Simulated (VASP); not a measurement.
# LuC2 (P6/mmm) in VASP: notebook, part 2 of 2

VASP 6.6.1. The steps go on from the part before.

## (4) Single point, LDA

This run uses another cell than the first one, of 9.09 Å³/atom.

File INCAR:

```
SYSTEM = LuC2
PREC = Accurate
ENCUT = 1300
EDIFF = 1E-6
ISMEAR = -1
SIGMA = 0.05
LREAL = .False.
LASPH = .True.
NELM = 120
ALGO = Normal
ISIF = 2
LWAVE = .False.
LCHARG = .False.
GGA = CA
NBANDS = 24
GGA_COMPAT = .False.
```

File KPOINTS:

```
Automatic mesh
0
Gamma
  8 8 5
  0 0 0
```

File POSCAR:

```
LuC2
1.0
    2.8582178806      0.0000000000      0.0000000000
   -1.4291089403      2.4752892942      0.0000000000
    0.0000000000      0.0000000000      3.8557073784
Lu C
1 2
Direct
    0.0000000000      0.0000000000      0.0000000000
    0.3333333333      0.6666666667      0.5000000000
    0.6666666667      0.3333333333      0.5000000000
```

Potentials or basis: VASP PAW PBE potentials, release 64 (Lu, C_h).

Run with:

```console
> cat potpaw_PBE.64/Lu/POTCAR potpaw_PBE.64/C_h/POTCAR > POTCAR
> mpirun -np 1 vasp_std > vasp.out
```

OUTCAR:

```text
SYSTEM = LuC2
   PREC = Accurate
   ENCUT = 1300
   EDIFF = 1E-6
   ISMEAR = -1
   LREAL = .False.
   LASPH = .True.
   NELM = 120
   ISIF = 2
   GGA = CA

 ion  position               nearest neighbor table
   1  0.000  0.000  0.000-   2 2.54   3 2.54   2 2.54   3 2.54   3 2.54   3 2.54   2 2.54   2 2.54
                             3 2.54   3 2.54   2 2.54   2 2.54
   2  0.333  0.667  0.500-   1 2.54   1 2.54   1 2.54   1 2.54   1 2.54   1 2.54
   3  0.667  0.333  0.500-   1 2.54   1 2.54   1 2.54   1 2.54   1 2.54   1 2.54

  LATTYP: Found a hexagonal cell.
 ALAT       =     2.8582178806
 C/A-ratio  =     1.3489900139

  Lattice vectors:

 A1 = (   2.8582178806,   0.0000000000,   0.0000000000)
 A2 = (  -1.4291089403,   2.4752892942,   0.0000000000)
 A3 = (   0.0000000000,   0.0000000000,   3.8557073784)

Analysis of symmetry for initial positions (statically):
=====================================================================
 Subroutine PRICEL returns:
 Original cell was already a primitive cell.

 Routine SETGRP: Setting up the symmetry group for a
 hexagonal supercell.

 Subroutine GETGRP returns: Found 24 space group operations
 (whereof 24 operations were pure point group operations)
 out of a pool of 24 trial point group operations.

The static configuration has the point symmetry D_6h.

Analysis of symmetry for dynamics (positions and initial velocities):
=====================================================================
 Subroutine PRICEL returns:
 Original cell was already a primitive cell.

 Routine SETGRP: Setting up the symmetry group for a
 hexagonal supercell.

 Subroutine GETGRP returns: Found 24 space group operations
 (whereof 24 operations were pure point group operations)
 out of a pool of 24 trial point group operations.

The dynamic configuration has the point symmetry D_6h.

 Subroutine INISYM returns: Found 24 space group operations
[... 109 lines left out ...]
   PSTRESS=    0.0 pullay stress
   NELECT =      33.0000    total number of electrons
   NUPDOWN=      -1.0000    fix difference up-down
   EMIN   =  10.00;   EMAX   =-10.00  energy-range for DOS
   EFERMI =   0.00;   METHOD = LEGACY
   ISMEAR =    -1;   SIGMA  =   0.05  broadening in eV -4-tet -1-fermi 0-gaus
   EFERMI_NEDOS =   21; number of points for ismear=-14 and -15
   IALGO  =     38    algorithm
   IMIX   =      4    mixing-type and parameters
     AMIX     =   0.40;   BMIX     =  1.00
     AMIX_MAG =   1.60;   BMIX_MAG =  1.00
  volume/ion in A,a.u.               =       9.09        61.36
  Fermi-wavevector in a.u.,A,eV,Ry     =   1.744366  3.296374 41.399995  3.042814
  Thomas-Fermi vector in A             =   2.816260
   LORBIT       =      0    0 simple, 1 ext, 2 COOP (PROOUT), +10 PAW based schemes
   GGA     = CA    functional components
   LHFCALC =     F    Hartree Fock is set to
   AEXX    =    0.0000 exact exchange contribution
   IVDW    =     0    specifies the selected vdW correction
   LEPSILON=     F    determine dielectric tensor
   LRPA    =     F    only Hartree local field effects (RPA)
 non-spin polarized calculation
  energy-cutoff  :     1300.00
  volume of cell :       27.28
 maximum number of plane-waves:      2951
 NGX is ok and might be reduce to    36
   NGX = 17   NGY = 17   NGZ = 23

 number of electron      33.0000000 magnetization

 Free energy of the ion-electron system (eV)
  ---------------------------------------------------
  ext. energy  EPLUGINS =         0.00000000
  ---------------------------------------------------
  free energy    TOTEN  =       -23.84026304 eV

  energy without entropy =      -23.83157178  energy(sigma->0) =      -23.83591741

 E-fermi :   9.0111     XC(G=0): -14.2642

 val. band max:        8.9216092014   @ k =   0.3750  -0.0000   0.4000
 cond. band min:       9.0374061878   @ k =   0.1250   0.0000   0.4000
 fundamental gap:      0.1157969865
 Fermi energy:         9.0111141744

 k-point     1 :       0.0000    0.0000    0.0000
  band No.  band energies     occupation
      1     -47.2666      2.00000
      2     -18.6217      2.00000
      3     -17.1930      2.00000
      4     -17.1930      2.00000
      5     -10.8063      2.00000
      6       1.6566      2.00000
[... 637 lines left out ...]
     23      17.2239      0.00000
     24      18.0385      0.00000

 [... further k-points ...]
[... 5 lines left out ...]
  --------------------------------------------------------------------------------------
  -------------------------------------------------------------------------------------
  Total       -0.5453960     -0.5453960     -0.4247541      0.0000000     -0.0000000      0.0000000
  in kB      -32.0329698    -32.0329698    -24.9472547      0.0000000     -0.0000000      0.0000000
  external PRESSURE =     -29.6710647 kB  Pullay stress =       0.0000000 kB

 VOLUME and BASIS-vectors are now :
 -----------------------------------------------------------------------------
  energy-cutoff  :     1300.00
  volume of cell :       27.28
      direct lattice vectors                 reciprocal lattice vectors
     2.858217881  0.000000000  0.000000000     0.349868359  0.201996591  0.000000000
    -1.429108940  2.475289294  0.000000000     0.000000000  0.403993183  0.000000000
     0.000000000  0.000000000  3.855707378     0.000000000  0.000000000  0.259355781

 POSITION                                       TOTAL-FORCE (eV/Angst)
 -----------------------------------------------------------------------------------
      0.00000      0.00000      0.00000         0.000000     -0.000000      0.000000
     -0.00000      1.65019      1.92785        -0.000000      0.000000      0.000000
      1.42911      0.82510      1.92785         0.000000     -0.000000      0.000000
 -----------------------------------------------------------------------------------
    total drift:                                0.000000      0.000000      0.000000

  FREE ENERGIE OF THE ION-ELECTRON SYSTEM (eV)
  ---------------------------------------------------
  free  energy   TOTEN  =       -23.8402630401 eV

  energy  without entropy=      -23.8315717832  energy(sigma->0) =      -23.83591741
```

stdout:

```text
POSCAR found type information on POSCAR LuC
 POSCAR found :  2 types and       3 ions
 scaLAPACK will be used
 -----------------------------------------------------------------------------
|                                                                             |
|                                                                             |
|     You enforced a specific xc type in the INCAR file but a different       |
|     I HOPE YOU KNOW WHAT YOU ARE DOING!                                     |
|                                                                             |
 -----------------------------------------------------------------------------

 LDA part: xc-table for (Slater(with rela. corr.)+CA(PZ))
 , standard interpolation
 POSCAR, INCAR and KPOINTS ok, starting setup
 FFT: planning ... GRIDC
 FFT: planning ... GRID_SOFT
 FFT: planning ... GRID
 WAVECAR not read
 entering main loop
```

Wall time 48 s (1 thread of Intel Xeon Platinum 8375C at 2.90GHz (Ice Lake), shared host); peak memory 0.28 GiB.

What came out:

```yaml
Free_energy: -23.8403 eV
Pressure: -3.0 GPa
Band_gap_on_the_k_mesh: zero (an odd number of electrons rules out a gap without spin polarisation)
```

Caveat: the PAW data sets were made with another functional, which shifts forces and pressure a little; spin-orbit coupling is left out, which moves the levels of the heavy elements.

## (5) Overview

```tsv
task	potentials or basis	cell	k mesh	cutoff (eV)	gap on the mesh (eV)	pressure (GPa)
relaxation of cell and atoms	VASP PAW PBE potentials, release 64 (Lu, C)	relaxed from a = 3.290, b = 3.290, c = 3.619 Å, angles 90.0, 90.0, 120.0°, 3 atoms	7 × 7 × 6	600	none	0.0
single point	VASP PAW PBE potentials, release 64 (Lu, C_h)	a = 2.844, b = 2.844, c = 3.811 Å, angles 90.0, 90.0, 120.0°, 3 atoms	7 × 7 × 6	1300	none	2.0
single point	VASP PAW PBE potentials, release 64 (Lu, C_h)	a = 2.858, b = 2.858, c = 3.856 Å, angles 90.0, 90.0, 120.0°, 3 atoms	8 × 8 × 5	1300	none	-3.0
```

Alike in all rows: level LDA; no spin polarisation; smearing fermi-dirac 0.05 eV.

Caveats: some runs use coarse meshes; the PAW data sets were made with another functional, which shifts forces and pressure a little; spin-orbit coupling is left out, which moves the levels of the heavy elements; the volume moved by over 15 % at a fixed basis, so the end points are rough (at least some runs).

Absolute energies hang on the potentials; compare differences alone.

The gap in the log of VASP goes by the Fermi energy; the results here count the filled bands.